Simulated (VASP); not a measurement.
```xyz
2
Lattice="3.2687 0.0000 0.0000 0.0000 3.2687 0.0000 0.0000 0.0000 3.2687" Properties=species:S:1:pos:R:3 pbc="T T T"
Pd     0.0000     0.0000     0.0000
Sc     1.6343     1.6343     1.6343
```

Calculation: PBE GGA with D3 dispersion (Becke-Johnson damping), VASP's PBE PAW potentials (set 64) (plane waves; VASP). Numerical set-up: 400 eV cut-off, Gaussian smearing of 0.050 eV, potentials Pd Sc_sv.

**Question.** Give the energies of bands 5 to 13 at the high-symmetry points, in eV from the Fermi level.

**Answer.** 
```tsv
band	Γ	X	M	R
5	-6.87	-4.54	-4.92	-4.09
6	-4.82	-4.09	-4.75	-4.09
7	-4.82	-3.24	-3.75	-4.09
8	-2.95	-3.24	-3.75	-2.02
9	-2.95	-3.08	-2.06	-2.02
10	-2.95	-2.67	-0.60	-1.20
11	1.13	-0.75	0.61	-1.20
12	1.13	-0.04	0.61	-1.20
13	3.24	1.28	1.62	3.65
```

It has no gap at this level: it comes out as a metal or semimetal.

The structure comes from a measured ScPd entry (Pm-3m) of the Crystallography Open Database, whose conditions weren't checked. It was relaxed first. The electron count is odd and the run is not spin-polarised, which forces a metal.
